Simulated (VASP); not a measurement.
# Nb2B (P6/mmm) in VASP: reference runs

How does Nb2B come out in PBE? The cell is run as given and disturbed.

Program: VASP 6.6.1. These are calculated values, not measurements. Logs are shortened: lines on timing, memory, paths and dates and some standing lists are left out, and cuts for length are marked.

### Step 1. Starting point

The structure is hexagonal, space group P6/mmm (No. 191). The conventional cell has a = 4.408 Å, b = 4.408 Å, c = 2.669 Å, α = 90.00°, β = 90.00°, γ = 120.00°. Nb (site symmetry -6m2) has 5 Nb at 2.54 to 2.67 Å and 6 B at 2.87 Å as nearest neighbours. B (site symmetry 6/mmm) is surrounded by 2 B at 2.67 Å and 12 Nb at 2.87 Å.

The cell was built by a generator and needn't be a form met in nature.

### Step 2. Single point, PBE

INCAR

```
  PREC = Accurate
  ENCUT = 520
  EDIFF = 1E-7
  ISMEAR = -1
  SIGMA = 0.05
  LREAL = F
  LASPH = T
  NELM = 60
  ALGO = Normal
  ISIF = 2
  LWAVE = F
  LCHARG = F
  GGA = PE
  NBANDS = 22
```

KPOINTS

```
Automatic mesh
0
Gamma
  7 7 10
```

POSCAR

```
Nb2B
1.0
    4.4076000000      0.0000000000      0.0000000000
   -2.2038000000      3.8171000000      0.0000000000
    0.0000000000      0.0000000000      2.6685500000
Nb B
2 1
Direct
    0.3333300000      0.6666700000      0.5000000000
    0.6666700000      0.3333300000      0.5000000000
    0.0000000000      0.0000000000      0.0000000000
```

Potentials or basis: VASP PAW PBE potentials, release 64 (Nb_sv, B).

Command:

```console
cat potpaw_PBE.64/Nb_sv/POTCAR potpaw_PBE.64/B/POTCAR > POTCAR
mpirun -np 1 vasp_std > vasp.out
```

OUTCAR:

```text
PREC = Accurate
   ENCUT = 520
   EDIFF = 1E-7
   ISMEAR = -1
   LREAL = F
   LASPH = T
   NELM = 60
   ISIF = 2
   GGA = PE

 ion  position               nearest neighbor table
   1  0.333  0.667  0.500-   2 2.54   2 2.54   2 2.54
   2  0.667  0.333  0.500-   1 2.54   1 2.54   1 2.54
   3  0.000  0.000  0.000-

  LATTYP: Found a hexagonal cell.
 ALAT       =     4.4076000000
 C/A-ratio  =     0.6054428714

  Lattice vectors:

 A1 = (   4.4076000000,   0.0000000000,   0.0000000000)
 A2 = (  -2.2038000000,   3.8171000000,   0.0000000000)
 A3 = (   0.0000000000,   0.0000000000,   2.6685500000)

Analysis of symmetry for initial positions (statically):
=====================================================================
 Subroutine PRICEL returns:
 Original cell was already a primitive cell.

 Routine SETGRP: Setting up the symmetry group for a
 hexagonal supercell.

 Subroutine GETGRP returns: Found  8 space group operations
 (whereof  8 operations were pure point group operations)
 out of a pool of 24 trial point group operations.

The static configuration has the point symmetry D_2h.

Analysis of symmetry for dynamics (positions and initial velocities):
=====================================================================
 Subroutine PRICEL returns:
 Original cell was already a primitive cell.

 Routine SETGRP: Setting up the symmetry group for a
 hexagonal supercell.

 Subroutine GETGRP returns: Found  8 space group operations
 (whereof  8 operations were pure point group operations)
 out of a pool of 24 trial point group operations.

The dynamic configuration has the point symmetry D_2h.

 Subroutine INISYM returns: Found  8 space group operations
 (whereof  8 operations are pure point group operations),
 and found     1 'primitive' translations

----------------------------------------------------------------------------------------

                                     Primitive cell

  volume of cell :      44.8964

  direct lattice vectors                    reciprocal lattice vectors
     4.407600000  0.000000000  0.000000000     0.226880842  0.130989495  0.000000000
    -2.203800000  3.817100000  0.000000000     0.000000000  0.261978989  0.000000000
[... 82 lines left out ...]
   LNONCOLLINEAR =      F non collinear calculations
   LSORBIT =      F    spin-orbit coupling
   LASPH  =      T    aspherical Exc in radial PAW
   ENCUT  =  520.0 eV  38.22 Ry    6.18 a.u.   8.20  8.20  4.96*2*pi/ulx,y,z
   NELM   =     60;   NELMIN=  2; NELMDL= -5     # of ELM steps
   EDIFF  = 0.1E-06   stopping-criterion for ELM
   LREAL  =      F    real-space projection
   EDIFFG = 0.1E-05   stopping-criterion for IOM
   NSW    =      0    number of steps for IOM
   IBRION =     -1    ionic relax: 0-MD 1-quasi-New 2-CG
   NFREE  =      0    steps in history (QN), initial steepest desc. (CG)
   ISIF   =      2    stress and relaxation
   ISYM   =      2    0-nonsym 1-usesym 2-fastsym
   POTIM  = 0.5000    time-step for ionic-motion
   TEBEG  =    0.0;   TEEND  =   0.0 temperature during run
   PSTRESS=    0.0 pullay stress
   NELECT =      29.0000    total number of electrons
   NUPDOWN=      -1.0000    fix difference up-down
   EMIN   =  10.00;   EMAX   =-10.00  energy-range for DOS
   EFERMI =   0.00;   METHOD = LEGACY
   ISMEAR =    -1;   SIGMA  =   0.05  broadening in eV -4-tet -1-fermi 0-gaus
   EFERMI_NEDOS =   21; number of points for ismear=-14 and -15
   IALGO  =     38    algorithm
   IMIX   =      4    mixing-type and parameters
     AMIX     =   0.40;   BMIX     =  1.00
     AMIX_MAG =   1.60;   BMIX_MAG =  1.00
  volume/ion in A,a.u.               =      14.97       100.99
  Fermi-wavevector in a.u.,A,eV,Ry     =   1.415154  2.674254 27.247869  2.002662
  Thomas-Fermi vector in A             =   2.536622
   LORBIT       =      0    0 simple, 1 ext, 2 COOP (PROOUT), +10 PAW based schemes
   GGA     = PE    functional components
   LHFCALC =     F    Hartree Fock is set to
   AEXX    =    0.0000 exact exchange contribution
   IVDW    =     0    specifies the selected vdW correction
   LEPSILON=     F    determine dielectric tensor
   LRPA    =     F    only Hartree local field effects (RPA)
 non-spin polarized calculation
  energy-cutoff  :      520.00
  volume of cell :       44.90
 maximum number of plane-waves:      1228
 NGX is ok and might be reduce to    36
   NGX = 17   NGY = 17   NGZ =  9

 number of electron      29.0000002 magnetization

 Free energy of the ion-electron system (eV)
  ---------------------------------------------------
  ext. energy  EPLUGINS =         0.00000000
  ---------------------------------------------------
  free energy    TOTEN  =       -24.29729704 eV

  energy without entropy =      -24.28335458  energy(sigma->0) =      -24.29032581

 E-fermi :  10.4588     XC(G=0): -12.2064

 val. band max:       10.4382137950   @ k =  -0.4286   0.2857   0.2000
 cond. band min:      10.4658937424   @ k =   0.0000   0.0000   0.0000
 fundamental gap:      0.0276799473
 Fermi energy:        10.4587724430

 k-point     1 :       0.0000    0.0000    0.0000
  band No.  band energies     occupation
      1     -44.5078      2.00000
      2     -43.9576      2.00000
      3     -21.1757      2.00000
      4     -21.1755      2.00000
      5     -19.7124      2.00000
      6     -19.6229      2.00000
[... 589 lines left out ...]
     21      14.9577      0.00000
     22      15.5712      0.00000

 [... further k-points ...]

------------------------ aborting loop because EDIFF is reached ----------------------------------------

  FORCE on cell =-STRESS in cart. coord.  units (eV):
  Direction    XX          YY          ZZ          XY          YZ          ZX
  --------------------------------------------------------------------------------------
  -------------------------------------------------------------------------------------
  Total       -0.0976212     -0.0967671      0.0933947      0.0007400      0.0000000      0.0000000
  in kB       -3.4837239     -3.4532437      3.3328976      0.0264067      0.0000000      0.0000000
  external PRESSURE =      -1.2013567 kB  Pullay stress =       0.0000000 kB

 VOLUME and BASIS-vectors are now :
 -----------------------------------------------------------------------------
  energy-cutoff  :      520.00
  volume of cell :       44.90
      direct lattice vectors                 reciprocal lattice vectors
     4.407600000  0.000000000  0.000000000     0.226880842  0.130989495  0.000000000
    -2.203800000  3.817100000  0.000000000     0.000000000  0.261978989  0.000000000
     0.000000000  0.000000000  2.668550000     0.000000000  0.000000000  0.374735343

 POSITION                                       TOTAL-FORCE (eV/Angst)
 -----------------------------------------------------------------------------------
     -0.00002      2.54475      1.33428         0.000403     -0.000232      0.000000
      2.20382      1.27235      1.33428        -0.000403      0.000232      0.000000
      0.00000      0.00000      0.00000         0.000000      0.000000      0.000000
 -----------------------------------------------------------------------------------
    total drift:                                0.000000      0.000000      0.000000

  FREE ENERGIE OF THE ION-ELECTRON SYSTEM (eV)
  ---------------------------------------------------
  free  energy   TOTEN  =       -24.2972970416 eV

  energy  without entropy=      -24.2833545847  energy(sigma->0) =      -24.29032581
```

OSZICAR:

```text
N       E                     dE             d eps       ncg     rms          rms(c)
DAV:   1     0.319776006016E+03    0.31978E+03   -0.16037E+04  4224   0.135E+03
DAV:   2     0.100589401587E+01   -0.31877E+03   -0.30609E+03  4874   0.522E+02
DAV:   3    -0.237908472826E+02   -0.24797E+02   -0.23459E+02  8242   0.106E+02
DAV:   4    -0.247940119820E+02   -0.10032E+01   -0.98940E+00  5754   0.190E+01
DAV:   5    -0.248622807484E+02   -0.68269E-01   -0.68168E-01  7544   0.465E+00    0.105E+01
DAV:   6    -0.243201356216E+02    0.54215E+00   -0.25469E+00  6282   0.113E+01    0.426E+00
DAV:   7    -0.242841740632E+02    0.35962E-01   -0.28490E-01  6278   0.306E+00    0.231E+00
DAV:   8    -0.242935200421E+02   -0.93460E-02   -0.75299E-02  7152   0.250E+00    0.709E-01
DAV:   9    -0.242972621807E+02   -0.37421E-02   -0.11721E-02  6196   0.908E-01    0.166E-01
DAV:  10    -0.242973114106E+02   -0.49230E-04   -0.19408E-03  7230   0.301E-01    0.423E-02
DAV:  11    -0.242972985805E+02    0.12830E-04   -0.65688E-05  5954   0.873E-02    0.890E-03
DAV:  12    -0.242972969999E+02    0.15806E-05   -0.33961E-06  6770   0.123E-02    0.482E-03
DAV:  13    -0.242972970416E+02   -0.41667E-07   -0.52671E-07  5482   0.903E-03
   1 F= -.24297297E+02 E0= -.24290326E+02  d E =-.139425E-01
```

Wall time 35 s (1 thread of Intel Xeon 6975P-C (Granite Rapids), shared host); peak memory 0.22 GiB.

What came out:

```
Free energy            : -24.2973 eV
Pressure               : -0.1 GPa
Band gap on the k mesh : none (metal or under the smearing width)
```

### Step 3. Single point, PBE (atoms moved at random, drawn with an rms of 0.05 Å)

INCAR

```
SYSTEM = Nb2B
ALGO = Normal
EDIFF = 1E-7
ENCUT = 520
GGA = PE
ISIF = 2
ISMEAR = -1
LASPH = .True.
LCHARG = .False.
LREAL = .False.
LWAVE = .False.
NBANDS = 22
NELM = 60
PREC = Accurate
SIGMA = 0.05
```

KPOINTS

```
k-points
0
Gamma
  7 7 10
  0 0 0
```

POSCAR

```
Nb2B
1.0
    4.4076000000      0.0000000000      0.0000000000
   -2.2038000000      3.8171000000      0.0000000000
    0.0000000000      0.0000000000      2.6685500000
Nb B
2 1
Direct
    0.3326730000      0.6749280000      0.5046370000
    0.6696000000      0.3284870000      0.4874740000
   -0.0270100000     -0.0203700000     -0.0022150000
```

Potentials or basis: VASP PAW PBE potentials, release 64 (Nb_sv, B).

Command:

```console
cat potpaw_PBE.64/Nb_sv/POTCAR potpaw_PBE.64/B/POTCAR > POTCAR
mpirun -np 1 vasp_std > vasp.out
```

It took 91 s on 1 thread of Intel Xeon 6975P-C (Granite Rapids), shared host; peak memory 0.33 GiB.

Results (log left out):

```
Free energy            : -24.2814 eV
Pressure               : 0.1 GPa
Largest force          : 0.600 eV/Å
Band gap on the k mesh : none (metal or under the smearing width)
```

Forces on the atoms (eV/Å):
```
Nb   0.358 -0.429  0.119
Nb  -0.357  0.466 -0.126
B   -0.001 -0.037  0.007
```

Stress tensor (GPa, compression positive):
```
-3.07  2.76  0.09
 2.76  3.14 -0.13
 0.09 -0.13  0.33
```

Levels at points of the mesh, in eV from the Fermi level:
```
           k point  band 12  band 13  band 14  band 15  band 16  band 17
(0.00, 0.00, 0.00)    -3.39    -1.44    -0.13     0.15     1.96     2.01
(0.00, 0.00, 0.50)    -3.33    -1.93    -1.47     0.34     0.42     1.08
```
